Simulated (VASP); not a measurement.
Input:

```
CdO
1.0
    0.00000     2.36222     2.36222
    2.36222     0.00000     2.36222
    2.36222     2.36222     0.00000
Cd O
1 1
Cartesian
  0.00000   0.00000   0.00000
  2.36222   2.36222   2.36222
```

Computed with r2SCAN meta-GGA, VASP's PBE PAW potentials (set 64) (plane waves; VASP). Run with 520 eV cut-off, 11×11×11 Γ-centred mesh, tetrahedra with Blöchl corrections, potentials Cd O.

Task: Give the energies of bands 2 to 10 at the high-symmetry points, in eV from the valence-band maximum.

Result: 
```csv
band,Γ,X,U,L,W
2,-6.85,-7.27,-7.24,-7.70,-7.02
3,-6.85,-6.29,-6.82,-7.42,-6.95
4,-6.85,-6.20,-6.66,-7.42,-6.95
5,-6.54,-6.20,-6.28,-6.32,-6.20
6,-6.54,-5.89,-6.17,-6.32,-5.99
7,-1.29,-4.22,-3.35,-3.79,-2.94
8,-1.29,-2.25,-2.81,0.00,-2.94
9,-1.29,-2.25,-1.23,0.00,-1.79
10,0.04,4.50,6.04,5.05,6.59
```

The gap is indirect, 0.04 eV, from the valence maximum at L to the conduction minimum at Γ.

The structure was generated: CdO was put into the rock salt type (Fm-3m), which need not be its known phase. It was relaxed first, which changed the volume by +13 %.
